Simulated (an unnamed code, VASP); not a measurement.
# CsLiI2 (CuAu-ordered zincblende type (invented)): VASP beside the unnamed code, part 2 of 2

One calculation is typed for both programs; each brings its own data sets. How far apart do they land? The cell is generated by rule, not measured, and may not be a known phase. Of the first pair: The two relaxations start from unlike cells of this crystal (the structure described is the unnamed code's start), so only their ends are compared.

VASP 6.6.1 and the unnamed code.

So far: The starting structure; the unnamed code: relaxation of cell and atoms, PBEsol, pair 1; VASP: relaxation of cell and atoms, PBEsol, pair 1; Comparison.

**5. VASP: relaxation of cell and atoms, PBEsol, pair 2**

Level of this step: PBEsol; plane waves and PAW (Li_sv, Cs_sv, I); invented cell (VASP).

The relaxed volume is the usual yardstick between codes: in a stiff, nearly cubic crystal its relative difference is about their pressure difference at one cell divided by the bulk modulus. Its start cell is another than that of the pair before, and may be another structure of the material.

File INCAR:

```
SYSTEM = CsLiI2
PREC = Accurate
ENCUT = 750
EDIFF = 1E-07
NELM = 120
ISMEAR = 0
SIGMA = 0.02
LREAL = .FALSE.
ALGO = Normal
GGA = PS
NBANDS = 19
LORBIT = 11
LWAVE = .FALSE.
LCHARG = .FALSE.
ISIF = 3
IBRION = 2
NSW = 80
EDIFFG = -0.005
LASPH = .TRUE.
GGA_COMPAT = .FALSE.
NELMIN = 4
EFERMI = MIDGAP
KPAR = 2
```

File POSCAR:

```
CsLiI2
1.0
    5.1483460000      0.0000000000      0.0000000000
    0.0000000000      5.1483460000      0.0000000000
    0.0000000000      0.0000000000      7.5452270000
Li Cs I
1 1 2
Direct
    0.0000000000      0.0000000000      0.0000000000
    0.5000000000      0.5000000000      0.5000000000
    0.0000000000      0.5000000000      0.1575721313
    0.5000000000      0.0000000000      0.8424278686
```

File KPOINTS:

```
Automatic mesh
0
Gamma
6 6 4
0 0 0
```

Potentials, in the order of the species: Li_sv, Cs_sv and I (PBE family, release 64).

Run with:

```bash
mpirun -np 2 vasp_std
```

Numbers of over 12 decimals in the logs are rounded to 6 here.

The program printed:

```text
[banner, memory and clock lines left out]
running    2 mpi-ranks, on    1 nodes
[...]
[... a notice as in an earlier step ...]

 LDA part: xc-table for (Slater+PW92), standard interpolation
 POSCAR, INCAR and KPOINTS ok, starting setup
[...]
entering main loop
       N       E                     dE             d eps       ncg     rms          rms(c)
DAV:   1     0.189887640686E+03    0.18989E+03   -0.10971E+04  1140   0.146E+03
DAV:   2     0.955863706989E+01   -0.18033E+03   -0.17657E+03  1502   0.215E+02
DAV:   3    -0.104641243220E+02   -0.20023E+02   -0.19989E+02  1326   0.757E+01
DAV:   4    -0.117415988543E+02   -0.12775E+01   -0.12755E+01  2152   0.174E+01
[...]
DAV:  14    -0.114634678142E+02   -0.14517E-05   -0.21791E-06  1548   0.735E-03    0.487E-03
DAV:  15    -0.114634680409E+02   -0.22669E-06   -0.70921E-07  1334   0.402E-03    0.230E-03
DAV:  16    -0.114634680382E+02    0.26926E-08   -0.55230E-08  1297   0.114E-03
   1 F= -.11463468E+02 E0= -.11463468E+02  d E =-.114635E+02
[... from here on, the cycles between the ionic steps are left out ...]
   2 F= -.11463522E+02 E0= -.11463522E+02  d E =-.543211E-04
   3 F= -.11463657E+02 E0= -.11463657E+02  d E =-.188477E-03
   7 F= -.11464212E+02 E0= -.11464212E+02  d E =-.419048E-03
   8 F= -.11464639E+02 E0= -.11464639E+02  d E =-.846921E-03
   9 F= -.11465218E+02 E0= -.11465218E+02  d E =-.142575E-02
  10 F= -.11464999E+02 E0= -.11464999E+02  d E =-.120636E-02
  11 F= -.11465353E+02 E0= -.11465353E+02  d E =-.156009E-02
  12 F= -.11465511E+02 E0= -.11465511E+02  d E =-.158687E-03
  13 F= -.11465512E+02 E0= -.11465512E+02  d E =-.159801E-03
  14 F= -.11465551E+02 E0= -.11465551E+02  d E =-.385508E-04
  15 F= -.11465555E+02 E0= -.11465555E+02  d E =-.424668E-04
[...]
reached required accuracy - stopping structural energy minimisation
```

Parts of OUTCAR (step 5):

```text
  Total        0.0062733      0.0062733      0.0087806      0.0000000      0.0000000      0.0000000
  in kB        0.0504444      0.0504444      0.0706065      0.0000000      0.0000000      0.0000000
  external PRESSURE =       0.0571651 kB  Pullay stress =       0.0000000 kB

 POSITION                                       TOTAL-FORCE (eV/Angst)
 -----------------------------------------------------------------------------------
      0.00000      0.00000     -0.00000        -0.000000      0.000000      0.000000
      2.52236      2.52236      3.91461        -0.000000      0.000000      0.000000
      5.04472      2.52236      1.28683         0.000000     -0.000000     -0.003353
      2.52236      0.00000      6.54238        -0.000000      0.000000      0.003353
 -----------------------------------------------------------------------------------
    total drift:                               -0.000000     -0.000000      0.000000

  FREE ENERGIE OF THE ION-ELECTRON SYSTEM (eV)
  ---------------------------------------------------
  free  energy   TOTEN  =       -11.4655549307 eV

  energy  without entropy=      -11.4655549307  energy(sigma->0) =      -11.46555493

[... 1 part as in an earlier step ...]

[... 3 further parts left out ...]
[key lines of the parts left out:]
E-fermi :   1.1597
```

**6. The unnamed code: relaxation of cell and atoms, PBEsol, pair 2**

The same cell, functional, mesh and smearing now go to the unnamed code, which takes its cutoff from its data sets.

The cell is taken from a series of runs on this material, whose earlier steps may have relaxed, scaled, displaced or heated it; both programs get it as it stands.

File input.yaml:

```yaml
crystal:
  lattice:
    - [5.1483462105, 0.0, 0.0]
    - [0.0, 5.1483462105, 0.0]
    - [0.0, 0.0, 7.5452273521]
  atoms:
    - { symbol: Li, position: [0.0, 0.0, 0.0] }
    - { symbol: Cs, position: [0.5, 0.5, 0.5] }
    - { symbol: I, position: [0.0, 0.5, 0.1575721628] }
    - { symbol: I, position: [0.5, 0.0, 0.8424278372] }
kpoints:
  mp_grid: { grid: [6, 6, 4] }
hamiltonian:
  xc: pbesol
scf:
  occupations: { method: gaussian, width: 0.02 }
output:
  forces: true
  stress: true
  eigenvalues: true
  write_density: true
  write_potential: true
  elf: true
  volumetric_format: npy
relax:
  adjacent_minimum: "off"
  f_tol: 0.005
  max_steps: 80
  cell: { stress_tol: 0.05 }
```

Run with:

```bash
dft run input.yaml --threads 2 --pin off --max-ram 5120MiB --backend cpu --events-out ev --progress --plain --runs-dir out
```

The program printed:

```text
[...]
Crystal: 4 atoms, lattice volume = 199.990 Å³
Basis set: ecut = 420 eV, 3921 PW (Γ), exchange–correlation on 72×72×108 points (8 copies of the dense FFT grid, shifted against one another)
Bands: 28, of which v1, the nominal top of the filled ones, is band 23 counted from 1 (22 counted from 0)
Symmetry: 8 space group operations
[...]
k-points: 30 of 144 (time reversal used)
[...]
--- Relaxed structure (7 steps of the walk, 7 accepted, 1 SCFs on fresh bases) ---
[...]
cell:  # Å, volume = 198.8576 Å³
    - [5.037858, 0, 0]
    - [0, 5.037858, 0.0]
    - [0, 0.0, 7.835207]
  atoms:
    - { symbol: Li, position: [0, 0, 0.0] }
    - { symbol: Cs, position: [0.5, 0.5, 0.5] }
    - { symbol: I, position: [0, 0.5, 0.164627] }
    - { symbol: I, position: [0.5, 0, 0.835373] }
[key lines of the parts left out:]
SCF converged after 8 iterations
Free energy (F): -20658.431781 eV
Fermi energy:    3.223971 eV
P = ⅓ Tr σ = 0.0036 GPa (0.036 kbar)
```

Wall time 22 s (2 threads of AMD EPYC 9R45 (Zen 5), shared host); peak memory 0.58 GiB.

**7. Side by side**

What differs besides the data sets and the points named for the pairs above, as far as they apply: the data sets hold 46 valence electrons in the unnamed code (on its default PAW (the set named soft_2) files) and 26 in VASP. Total energies have different zeros and are not compared.

Both answers:

```csv
quantity,unnamed code,VASP,difference
volume (Å³),198.86,199.25,-0.20 %
"edge a after relaxation, in the typed setting (Å)",5.038,5.045,-0.13 %
"edge c after relaxation, in the typed setting (Å)",7.835,7.829,+0.08 %
```

**8. The unnamed code: zone-centre phonons, PBEsol**

Second derivatives magnify differences that forces hide, and they need a tight electronic threshold.

The cell is taken from a series of runs on this material, whose earlier steps may have relaxed, scaled, displaced or heated it; both programs get it as it stands.

File input.yaml:

```yaml
crystal:
  lattice:
    - [5.037857517, 0.0, 0.0]
    - [0.0, 5.037857517, 0.0]
    - [0.0, 0.0, 7.8352065877]
  atoms:
    - { symbol: Li, position: [0.0, 0.0, 0.0] }
    - { symbol: Cs, position: [0.5, 0.5, 0.5] }
    - { symbol: I, position: [0.0, 0.5, 0.1646274617] }
    - { symbol: I, position: [0.5, 0.0, 0.8353725383] }
kpoints:
  mp_grid: { grid: [6, 6, 4] }
hamiltonian:
  xc: pbesol
scf:
  occupations: { method: fixed }
output:
  eigenvalues: true
phonons:
  method: dfpt
  dielectric: true
  rigid_motions: translations
```

The program printed:

```text
[...]
Crystal: 4 atoms, lattice volume = 198.858 Å³
Basis set: ecut = 420 eV, 3903 PW (Γ), exchange–correlation on 72×72×108 points (8 copies of the dense FFT grid, shifted against one another)
Bands: 28, of which v1, the nominal top of the filled ones, is band 23 counted from 1 (22 counted from 0)
Symmetry: 8 space group operations
k-points: 76 of 144 (irreducible under 1 space group operation, time reversal used)
[...]
optical modes at Γ + LO–TO along q̂ = [1.0000, 0.0000, 0.0000]:
      ω (cm⁻¹)  modes    IR ((D/Å)²/amu)
[...]
optical modes at Γ + LO–TO along q̂ = [0.0000, 1.0000, 0.0000]:
      ω (cm⁻¹)  modes    IR ((D/Å)²/amu)
[...]
optical modes at Γ + LO–TO along q̂ = [0.0000, 0.0000, 1.0000]:
      ω (cm⁻¹)  modes    IR ((D/Å)²/amu)
[...]
71.50      1             0.0000
         96.05      1             0.6194
        215.03      2            10.0963
        259.03      1             1.9744
[key lines of the parts left out:]
SCF converged after 9 iterations
Free energy (F): -20658.431781 eV
Fermi energy:    1.580810 eV
```

Run time: 87 s. Hardware: 2 threads of AMD EPYC 9R45 (Zen 5), shared host; peak memory 2.2 GiB.

**9. VASP: zone-centre phonons, PBEsol**

The same cell, functional and mesh now go to VASP, with its own data sets.

File INCAR:

```
SYSTEM = CsLiI2
PREC = Accurate
ENCUT = 750
EDIFF = 1E-08
NELM = 120
ISMEAR = 0
SIGMA = 0.01
LREAL = .FALSE.
ALGO = Normal
GGA = PS
NBANDS = 19
LORBIT = 11
LWAVE = .FALSE.
LCHARG = .FALSE.
ISIF = 2
IBRION = 8
LEPSILON = .TRUE.
LASPH = .TRUE.
GGA_COMPAT = .FALSE.
EFERMI = MIDGAP
KPAR = 2
```

File POSCAR:

```
CsLiI2
1.0
    5.0378575170      0.0000000000      0.0000000000
    0.0000000000      5.0378575170      0.0000000000
    0.0000000000      0.0000000000      7.8352065877
Li Cs I
1 1 2
Direct
    0.0000000000      0.0000000000      0.0000000000
    0.5000000000      0.5000000000      0.5000000000
    0.0000000000      0.5000000000      0.1646274617
    0.5000000000      0.0000000000      0.8353725383
```

KPOINTS is that of step 5.

Run with:

```bash
mpirun -np 2 vasp_std
```

The program printed:

```text
[... set-up lines as in an earlier step ...]
 entering main loop
       N       E                     dE             d eps       ncg     rms          rms(c)
DAV:   1     0.188577073670E+03    0.18858E+03   -0.10775E+04  1140   0.145E+03
DAV:   2     0.931138376666E+01   -0.17927E+03   -0.17448E+03  1524   0.206E+02
DAV:   3    -0.105453406459E+02   -0.19857E+02   -0.19824E+02  1369   0.747E+01
DAV:   4    -0.117465544294E+02   -0.12012E+01   -0.11997E+01  2160   0.167E+01
[...]
DAV:  16    -0.114655369792E+02   -0.42968E-07   -0.58772E-08  1372   0.131E-03    0.268E-04
DAV:  17    -0.114655370107E+02   -0.31502E-07   -0.28167E-08  1350   0.835E-04    0.355E-04
DAV:  18    -0.114655370082E+02    0.25316E-08   -0.19494E-09  1293   0.235E-04
   1 F= -.11465537E+02 E0= -.11465537E+02  d E =0.000000E+00
 Linear response reoptimize wavefunctions to high precision
DAV:   1    -0.114655370061E+02    0.21200E-08   -0.78481E-10  1059   0.163E-04
DAV:   2    -0.114655370061E+02   -0.34106E-10   -0.42971E-11   814   0.407E-05
 Linear response G [H, r] |phi>, progress :
  Direction:   1
[...]
RMM:  16    -0.891141550145E-01   -0.56417E-08    0.96117E-09  4903   0.653E-05    0.266E-06
 first order change of Fermi-energy   0.88209E-04
 force on displaced ion       3 direction 2 :   0.000  -1.288  -0.002
 Born effective charge ion    3 direction 2 :   0.000  -1.322  -0.000
 Linear response progress:
  Degree of freedom:   7/  7
       N       E                     dE             d eps       ncg     rms          rms(c)
RMM:   1    -0.969976912673E-01   -0.96998E-01    0.55240E-02  4202   0.968E-01
RMM:   2    -0.965676719284E-01    0.43002E-03   -0.33307E-03  3706   0.247E-01    0.375E-02
RMM:   3    -0.967790185238E-01   -0.21135E-03   -0.36996E-04  3965   0.739E-02    0.246E-02
RMM:   4    -0.969356947009E-01   -0.15668E-03   -0.98460E-05  4158   0.345E-02    0.968E-03
[...]
RMM:  15    -0.969633334338E-01    0.12961E-07   -0.16295E-07  4461   0.641E-05    0.202E-06
RMM:  16    -0.969633401774E-01   -0.67437E-08    0.41789E-07  4491   0.493E-05    0.353E-06
RMM:  17    -0.969633362093E-01    0.39681E-08   -0.48969E-08  4177   0.406E-05    0.482E-07
 first order change of Fermi-energy  -0.18974E+00
 force on displaced ion       3 direction 3 :   0.000   0.000  -1.922
 Born effective charge ion    3 direction 3 :   0.000   0.000  -1.127
 Born effective charges drift removed
 Linear response finished
```

Hardware: 2 MPI ranks of Intel Xeon Platinum 8559C (Emerald Rapids), shared host.

From OUTCAR (step 9):

```text
  Total        0.0260063      0.0260063      0.0377511      0.0000000      0.0000000     -0.0000000
  in kB        0.2095307      0.2095307      0.3041568      0.0000000      0.0000000     -0.0000000
  external PRESSURE =       0.2410728 kB  Pullay stress =       0.0000000 kB

 POSITION                                       TOTAL-FORCE (eV/Angst)
 -----------------------------------------------------------------------------------
      0.00000      0.00000      0.00000        -0.000000     -0.000000      0.000000
      2.51893      2.51893      3.91760         0.000000      0.000000      0.000000
      0.00000      2.51893      1.28989         0.000000     -0.000000     -0.005770
      2.51893      0.00000      6.54532         0.000000     -0.000000      0.005770
 -----------------------------------------------------------------------------------
    total drift:                                0.000000     -0.000000     -0.000000

 MACROSCOPIC STATIC DIELECTRIC TENSOR (including local field effects in DFT)
 ------------------------------------------------------
           2.720133    -0.000000     0.000000
           0.000000     2.720133     0.000000
           0.000000     0.000000     2.810529
 ------------------------------------------------------

 MACROSCOPIC STATIC DIELECTRIC TENSOR IONIC CONTRIBUTION
 ------------------------------------------------------
           2.165258    -0.000000     0.000000
          -0.000000     2.165258    -0.000000
           0.000000    -0.000000     1.594219
 ------------------------------------------------------

[... 1 part as in an earlier step ...]

[... 1 further part left out ...]
```

**10. Differences**

What differs besides the data sets and the points named for the pairs above, as far as they apply: fixed occupations in the unnamed code, narrow Gaussian smearing in VASP; VASP's response is taken on the typed mesh, the unnamed code refines its own for the field response alone; the data sets hold 46 valence electrons in the unnamed code (on its default PAW (the set named soft_2) files) and 26 in VASP. Total energies have different zeros and are not compared.

Compared:

```csv
quantity,unnamed code,VASP,difference
ε∞ xx,2.72,2.72,-0.09 %
ε∞ yy,2.72,2.72,-0.09 %
ε∞ zz,2.81,2.81,-0.11 %
Born charge of Li1 (mean of the diagonal) (e),1.03,1.03,0.00
Born charge of Cs2 (mean of the diagonal) (e),1.16,1.16,0.00
Born charge of I3 (mean of the diagonal) (e),-1.10,-1.10,0.00
optical mode 1 to 2 (cm⁻¹),29.5,31.6,-2.1
optical mode 3 to 4 (cm⁻¹),67.9,68.5,-0.79 %
optical mode 5 (cm⁻¹),71.5,71.6,-0.18 %
optical mode 6 (cm⁻¹),80.8,81.4,-0.75 %
optical mode 7 to 8 (cm⁻¹),215.0,227.6,-5.53 %
optical mode 9 (cm⁻¹),244.7,249.4,-1.87 %
```

Modes are paired by rising frequency, not by their patterns, so a pair may set unlike modes beside each other; they are those without the splitting of longitudinal modes.

**11. Results**

| Item | Value |
| --- | --- |
| difference in edge c after relaxation, in the typed setting (relaxation of cell and atoms, PBEsol, pair 1) | -2.3 % |
| difference in volume (relaxation of cell and atoms, PBEsol, pair 2) | -0.20 % |
| r.m.s. difference of the optical zone-centre modes, each program's sorted by frequency (zone-centre phonons, PBEsol) | 6.2 cm⁻¹ |
| difference in optical mode 7 to 8 (zone-centre phonons, PBEsol) | -5.5 % |

**Reading.** The difference in edge c after relaxation, in the typed setting is -2.3 % (relaxation of cell and atoms, PBEsol, pair 1), beyond the 1.2 % picked in this series as the mark of a large difference, as far as the stopping tolerances let one tell. The data sets hold unlike numbers of valence electrons (46 in the unnamed code and 26 in VASP), so part of the differences may come from the potentials. Among the rows given in per cent, the largest difference of the zone-centre phonons, PBEsol pair is in optical mode 7 to 8, -5.5 %. Such differences can come from data sets, numerical settings and the points named under the comparisons, not from the functional's error against experiment.

[Lines on the potential files, build, host, timing and source positions are cut from VASP's logs without a mark.]

[Logs are printed without paths, hosts, clocks, repeated set-up lines and the standing remarks that a program may print on its own settings, such as how far it seeks lower states.]

[Hosts, paths, dates, database ids (printed as entryN), source tags and the programs' standing remarks are cut or masked in the printed files.]

[VASP runs that did not converge can be left out without a line of their own.]
